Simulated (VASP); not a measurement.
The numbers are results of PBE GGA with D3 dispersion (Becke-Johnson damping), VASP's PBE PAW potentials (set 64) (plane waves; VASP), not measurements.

VASP ran on this input.

POSCAR:
```
TiB2
1
    1.5022729789    -2.6020131522     0.0000000000
    1.5022729789     2.6020131522     0.0000000000
    0.0000000000     0.0000000000     3.1828646285
Ti B
1 2
Direct
  1.0000000000   0.0000000000   0.0000000000
  0.3333330000   0.6666670000   0.5000000000
  0.6666670000   0.3333330000   0.5000000000
```

### KPOINTS
```
k-points along high-symmetry lines
10
Line-mode
Reciprocal
  0.000000   0.000000   0.000000 ! GAMMA
 -0.000000   0.500000   0.000000 ! M

 -0.000000   0.500000   0.000000 ! M
 -0.333333   0.666667   0.000000 ! K

 -0.333333   0.666667   0.000000 ! K
  0.000000   0.000000   0.000000 ! GAMMA

  0.000000   0.000000   0.000000 ! GAMMA
  0.000000   0.000000   0.500000 ! A

  0.000000   0.000000   0.500000 ! A
 -0.000000   0.500000   0.500000 ! L

 -0.000000   0.500000   0.500000 ! L
 -0.333333   0.666667   0.500000 ! H

 -0.333333   0.666667   0.500000 ! H
  0.000000   0.000000   0.500000 ! A

 -0.000000   0.500000   0.500000 ! L
 -0.000000   0.500000   0.000000 ! M

 -0.333333   0.666667   0.500000 ! H
 -0.333333   0.666667   0.000000 ! K
```

### INCAR
```
SYSTEM  =  TiB2
PREC  =  Accurate; ENCUT  =  520; LREAL  =  .False.
LASPH  =  .True.; ICHARG  =  11
EDIFF  =  1E-7; NELM  =  100; ALGO  =  Normal
LMAXMIX  =  4
ISMEAR  =  0; SIGMA  =  0.05
GGA  =  PE; IVDW  =  12
LWAVE  =  .False.; LCHARG  =  .False.; LORBIT  =  11
```

POTCAR, in this order: Ti_sv B (PBE.64 set). Program: vasp_std. Read from the step before: CHGCAR.

The resulting files:

### OUTCAR
```
 ion  position               nearest neighbor table
   1  0.000  0.000  0.000-   2 2.35   3 2.35   2 2.35   3 2.35   3 2.35   3 2.35   2 2.35   2 2.35
                             3 2.35   3 2.35   2 2.35   2 2.35
   2  0.333  0.667  0.500-   3 1.73   3 1.73   3 1.73   1 2.35   1 2.35   1 2.35   1 2.35   1 2.35
                             1 2.35
   3  0.667  0.333  0.500-   2 1.73   2 1.73   2 1.73   1 2.35   1 2.35   1 2.35   1 2.35   1 2.35
                             1 2.35
  LATTYP: Found a hexagonal cell.
 ALAT       =     3.0045459802
 C/A-ratio  =     1.0593496154
 Subroutine PRICEL returns:
 Original cell was already a primitive cell.
 Subroutine GETGRP returns: Found 24 space group operations
The static configuration has the point symmetry D_6h.
The dynamic configuration has the point symmetry D_6h.
 Subroutine INISYM returns: Found 24 space group operations
   k-points           NKPTS =     90   k-points in BZ     NKDIM =     90   number of bands    NBANDS=     13
   number of dos      NEDOS =    301   number of ions     NIONS =      3
   total plane-waves  NPLWV =  13824
   dimension x,y,z NGX =    24 NGY =   24 NGZ =   24
   dimension x,y,z NGXF=    48 NGYF=   48 NGZF=   48
   ions per type =               1   2
   PREC   = accura    normal or accurate (medium, high low for compatibility)
   ISTART =      0    job   : 0-new  1-cont  2-samecut
   ICHARG =     11    charge: 1-file 2-atom 10-const
   ISPIN  =      1    spin polarized calculation?
   LNONCOLLINEAR =      F non collinear calculations
   LSORBIT =      F    spin-orbit coupling
   INIWAV =      1    electr: 0-lowe 1-rand  2-diag
   ENCUT  =  520.0 eV  38.22 Ry    6.18 a.u.   5.59  5.59  5.92*2*pi/ulx,y,z
   NELM   =    100;   NELMIN=  2; NELMDL= -5     # of ELM steps
   EDIFF  = 0.1E-06   stopping-criterion for ELM
   LREAL  =      F    real-space projection
   NLSPLINE    = F    spline interpolate recip. space projectors
   LMAXMIX     =    4 max onsite mixed and CHGCAR
   VOSKOWN=      0    Vosko Wilk Nusair interpolation
   EDIFFG = 0.1E-05   stopping-criterion for IOM
   NSW    =      0    number of steps for IOM
   NBLOCK =      1;   KBLOCK =      1    inner block; outer block
   IBRION =     -1    ionic relax: 0-MD 1-quasi-New 2-CG
...
```

OSZICAR:
```
       N       E                     dE             d eps       ncg     rms          rms(c)
DAV:   1     0.129231622892E+03    0.12923E+03   -0.95697E+03  2340   0.164E+03
DAV:   2    -0.139271968553E+02   -0.14316E+03   -0.13932E+03  2420   0.398E+02
DAV:   3    -0.231386578651E+02   -0.92115E+01   -0.90255E+01  3413   0.923E+01
DAV:   4    -0.234326273389E+02   -0.29397E+00   -0.29333E+00  2814   0.147E+01
DAV:   5    -0.234411892453E+02   -0.85619E-02   -0.85615E-02  3237   0.222E+00
DAV:   6    -0.234413550171E+02   -0.16577E-03   -0.16577E-03  2858   0.253E-01
DAV:   7    -0.234413600680E+02   -0.50509E-05   -0.50511E-05  3325   0.333E-02
DAV:   8    -0.234413601987E+02   -0.13072E-06   -0.13146E-06  2334   0.367E-03
DAV:   9    -0.234413602060E+02   -0.72841E-08   -0.72187E-08  1654   0.763E-04
   1 F= -.24738950E+02 E0= -.24738535E+02  d E =-.830541E-03
```

File OUTCAR:
```
 val. band max:       10.2910080035   @ k =   0.0000   0.0000   0.3889

 cond. band min:      10.3547860816   @ k =  -0.1481   0.5741   0.0000



 k-point     1 :       0.0000    0.0000    0.0000
  band No.  band energies     occupation
      1     -46.5314      2.00000
      2     -22.8896      2.00000
      3     -22.5581      2.00000
      4     -22.5580      2.00000
      5      -3.3321      2.00000
      6       7.6305      2.00000
      7       7.6305      2.00000
      8       8.0673      2.00000
      9       8.1663      2.00000
     10      12.3237      0.00000
     11      12.3237      0.00000
     12      14.1758      0.00000
     13      14.1758      0.00000

 k-point     2 :       0.0000    0.0556    0.0000
  band No.  band energies     occupation
      1     -46.5296      2.00000
      2     -22.8873      2.00000
      3     -22.5719      2.00000
      4     -22.5612      2.00000
      5      -3.2712      2.00000
      6       7.4558      2.00000
      7       7.6217      2.00000
      8       8.0126      2.00000
      9       8.1967      2.00000
     10      12.3051      0.00000
     11      12.4346      0.00000
     12      13.8909      0.00000
     13      13.9303      0.00000

 k-point     3 :       0.0000    0.1111    0.0000
  band No.  band energies     occupation
      1     -46.5244      2.00000
      2     -22.8807      2.00000
      3     -22.6116      2.00000
      4     -22.5702      2.00000
      5      -3.0902      2.00000
      6       6.9681      2.00000
      7       7.5914      2.00000
      8       7.8700      2.00000
      9       8.2823      2.00000
     10      12.2519      0.00000
     11      12.7369      0.00000
     12      13.3466      0.00000
     13      13.5066      0.00000

 k-point     4 :       0.0000    0.1667    0.0000
  band No.  band energies     occupation
      1     -46.5163      2.00000
      2     -22.8705      2.00000
      3     -22.6720      2.00000
      4     -22.5839      2.00000
...
```

The density is held fixed in this step, so its total energy and stress have no physical meaning.

The compound is TiB2 in the AlB2 type structure. It was relaxed first. It is a metal: the valence band maximum and conduction band minimum printed above are taken only over the sampled k-points on these lines, and the small distance between them is no real band gap.
